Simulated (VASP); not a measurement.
These are SCAN meta-GGA, VASP's PBE PAW potentials (set 64) (plane waves; VASP) values and carry that method's errors.

Input for VASP

**KPOINTS**
```
K-points
0
Gamma
  8 8 5
0 0 0
```

POSCAR:
```
PtSe2
1
    1.8485074924    -3.2017091318     0.0000000000
    1.8485074924     3.2017091318    -0.0000000000
    0.0000000000     0.0000000000     5.7042602000
Pt Se
1 2
Direct
  0.0000000000   0.0000000000   0.0000000000
  0.3333330000   0.6666670000   0.2264771500
  0.6666670000   0.3333330000   0.7735228500
```

### INCAR
```
SYSTEM = PtSe2
PREC = Accurate
ENCUT = 520
EDIFF = 1E-7
NELM = 100
ALGO = Normal
LREAL = .FALSE.
LASPH = .TRUE.
ISMEAR = -5
METAGGA = SCAN
LMIXTAU = .TRUE.
LMAXMIX = 6
LWAVE = .FALSE.
LCHARG = .FALSE.
LORBIT = 11
NEDOS = 601
ISIF = 2
LEFG = .TRUE.
```

**KPOINTS_OPT**
```
k-points along high-symmetry lines
6
Line-mode
Reciprocal
  0.000000   0.000000   0.000000 ! GAMMA
  0.500000  -0.000000   0.000000 ! M

  0.500000  -0.000000   0.000000 ! M
  0.333333   0.333333   0.000000 ! K

  0.333333   0.333333   0.000000 ! K
  0.000000   0.000000   0.000000 ! GAMMA

  0.000000   0.000000   0.000000 ! GAMMA
  0.000000   0.000000   0.500000 ! A

  0.000000   0.000000   0.500000 ! A
  0.500000  -0.000000   0.500000 ! L

  0.500000  -0.000000   0.500000 ! L
  0.333333   0.333333   0.500000 ! H

  0.333333   0.333333   0.500000 ! H
  0.000000   0.000000   0.500000 ! A

  0.500000  -0.000000   0.500000 ! L
  0.500000  -0.000000   0.000000 ! M

  0.333333   0.333333   0.500000 ! H
  0.333333   0.333333   0.000000 ! K
```

POTCAR, in this order: Pt Se (PBE.64 set). Program: vasp_std.

The run wrote:

File OSZICAR:
```
       N       E                     dE             d eps       ncg     rms          rms(c)
DAV:   1     0.184590581413E+02    0.18459E+02   -0.10264E+04  1232   0.130E+03
DAV:   2    -0.112635924608E+03   -0.13109E+03   -0.12833E+03  1557   0.244E+02
DAV:   3    -0.117875907159E+03   -0.52400E+01   -0.52191E+01  1473   0.518E+01
DAV:   4    -0.117916427911E+03   -0.40521E-01   -0.40511E-01  1501   0.489E+00
DAV:   5    -0.117916873448E+03   -0.44554E-03   -0.44550E-03  1543   0.485E-01    0.121E+01
DAV:   6    -0.113267308566E+03    0.46496E+01   -0.30944E+00  1396   0.183E+01    0.735E+00
DAV:   7    -0.111770889741E+03    0.14964E+01   -0.97413E-01  1207   0.100E+01    0.426E+00
DAV:   8    -0.111702550543E+03    0.68339E-01   -0.15440E+00  1221   0.152E+01    0.252E+00
DAV:   9    -0.111751591693E+03   -0.49041E-01   -0.11394E+00  1207   0.132E+01    0.390E-01
DAV:  10    -0.111950117067E+03   -0.19853E+00   -0.18076E-01  1214   0.524E+00    0.234E-01
DAV:  11    -0.111963015471E+03   -0.12898E-01   -0.59800E-03  1592   0.838E-01    0.242E-01
DAV:  12    -0.111964043070E+03   -0.10276E-02   -0.32294E-04  1333   0.194E-01    0.221E-01
DAV:  13    -0.111976108915E+03   -0.12066E-01   -0.71883E-03  1235   0.103E+00    0.287E-01
DAV:  14    -0.111976410480E+03   -0.30157E-03   -0.34542E-03  1305   0.773E-01    0.194E-01
DAV:  15    -0.111978704260E+03   -0.22938E-02   -0.48413E-03  1284   0.923E-01    0.855E-02
DAV:  16    -0.111979033818E+03   -0.32956E-03   -0.36752E-04  1298   0.263E-01    0.442E-02
DAV:  17    -0.111978748417E+03    0.28540E-03   -0.31303E-04  1312   0.212E-01    0.575E-02
DAV:  18    -0.111979187734E+03   -0.43932E-03   -0.11346E-03  1235   0.430E-01    0.200E-02
DAV:  19    -0.111979156467E+03    0.31267E-04   -0.30066E-05  1627   0.610E-02    0.868E-03
DAV:  20    -0.111979149922E+03    0.65442E-05   -0.40784E-06  1354   0.223E-02    0.875E-03
DAV:  21    -0.111979161250E+03   -0.11327E-04   -0.93014E-06  1249   0.417E-02    0.347E-03
DAV:  22    -0.111979161302E+03   -0.52460E-07   -0.14901E-06  1291   0.128E-02    0.108E-03
DAV:  23    -0.111979161169E+03    0.13352E-06   -0.25341E-08   810   0.172E-03    0.130E-03
DAV:  24    -0.111979161513E+03   -0.34455E-06   -0.11171E-07   887   0.469E-03    0.816E-04
DAV:  25    -0.111979162477E+03   -0.96413E-06   -0.13030E-07   747   0.495E-03    0.202E-04
DAV:  26    -0.111979162755E+03   -0.27796E-06   -0.54825E-09   621   0.759E-04    0.131E-04
DAV:  27    -0.111979162870E+03   -0.11479E-06   -0.27521E-09   642   0.623E-04    0.130E-04
DAV:  28    -0.111979162779E+03    0.91291E-07   -0.17862E-09   621   0.438E-04
   1 F= -.11197916E+03 E0= -.11197916E+03  d E =0.000000E+00
       N       E                     dE             ncg
       N       E                     dE             ncg
```

OUTCAR:
```
------------------------ aborting loop because EDIFF is reached ----------------------------------------
  FORCE on cell =-STRESS in cart. coord.  units (eV):
  Direction    XX          YY          ZZ          XY          YZ          ZX
  --------------------------------------------------------------------------------------
  Total       -0.0194547     -0.0194547      0.0352176      0.0000000      0.0000000     -0.0000000
  in kB       -0.4616385     -0.4616386      0.8356769      0.0000000      0.0000000     -0.0000000
  external PRESSURE =      -0.0292000 kB  Pullay stress =       0.0000000 kB
  volume of cell :       67.52
      direct lattice vectors                 reciprocal lattice vectors
     1.848507492 -3.201709132  0.000000000     0.270488490 -0.156166591  0.000000000
     1.848507492  3.201709132  0.000000000     0.270488490  0.156166591  0.000000000
     0.000000000  0.000000000  5.704260200     0.000000000  0.000000000  0.175307571
 POSITION                                       TOTAL-FORCE (eV/Angst)
 -----------------------------------------------------------------------------------
      0.00000      0.00000      0.00000         0.000000     -0.000000      0.000000
      1.84851      1.06724      1.29188        -0.000000     -0.000000      0.002136
      1.84851     -1.06724      4.41238        -0.000000      0.000000     -0.002136
 -----------------------------------------------------------------------------------
    total drift:                                0.000000     -0.000000      0.000000
  FREE ENERGIE OF THE ION-ELECTRON SYSTEM (eV)
  ---------------------------------------------------
  free  energy   TOTEN  =      -111.9791627787 eV

  energy  without entropy=     -111.9791627787  energy(sigma->0) =     -111.97916278

 total charge

# of ion       s       p       d       tot
------------------------------------------
    1        0.661   0.693   8.005   9.358
    2        1.483   2.275   0.064   3.822
    3        1.483   2.275   0.064   3.822
--------------------------------------------------
tot          3.627   5.243   8.132  17.002

 Electric field gradients after diagonalization (V/A^2)
 (convention: |V_zz| > |V_xx| > |V_yy|)
----------------------------------------------------------------------
 ion       V_xx      V_yy      V_zz     asymmetry (V_yy - V_xx)/ V_zz
----------------------------------------------------------------------
   1     -68.117   -68.117   136.234       0.000
   2      51.539    51.539  -103.078       0.000
   3      51.539    51.539  -103.078       0.000
```
(Selected blocks of OUTCAR.)

File OUTCAR:
```
 val. band max:        4.7444326632   @ k =   0.1250   0.0000   0.0000

 cond. band min:       5.4214595614   @ k =   0.0000   0.2500   0.4000


 Fermi energy:         4.7644573410

 k-point     1 :       0.0000    0.0000    0.0000
  band No.  band energies     occupation
      1     -10.8602      2.00000
      2      -8.5208      2.00000
      3      -1.9814      2.00000
      4      -1.4498      2.00000
      5      -1.4498      2.00000
      6       0.8451      2.00000
      7       0.8451      2.00000
      8       2.2979      2.00000
      9       4.0396      2.00000
     10       4.0396      2.00000
     11       4.7441      2.00000
     12       7.2086      0.00000
     13       7.2086      0.00000
     14       9.3250      0.00000
     15       9.6548      0.00000

 k-point     2 :       0.1250    0.0000    0.0000
  band No.  band energies     occupation
      1     -10.6762      2.00000
      2      -8.5575      2.00000
      3      -1.7870      2.00000
      4      -1.4065      2.00000
      5      -1.3339      2.00000
      6       0.6087      2.00000
      7       0.7261      2.00000
      8       1.9560      2.00000
      9       3.5970      2.00000
     10       3.9601      2.00000
     11       4.7444      2.00000
     12       6.4394      0.00000
     13       7.0761      0.00000
     14      10.2497      0.00000
     15      10.5987      0.00000

 k-point     3 :       0.2500    0.0000    0.0000
  band No.  band energies     occupation
      1     -10.1741      2.00000
      2      -8.6546      2.00000
      3      -1.4823      2.00000
      4      -1.0718      2.00000
      5      -1.0626      2.00000
      6      -0.2756      2.00000
      7       0.5902      2.00000
      8       1.4704      2.00000
      9       3.0365      2.00000
     10       3.4877      2.00000
     11       3.9122      2.00000
     12       6.2578      0.00000
     13       7.0697      0.00000
     14      10.0591      0.00000
     15      11.7331      0.00000
...
```

Unless said otherwise, spin-orbit coupling is left out, though it shifts the bands of the heavy elements here.

The compound is PtSe2 in the 1T layered structure. It was relaxed first, which changed the volume by +10 %.
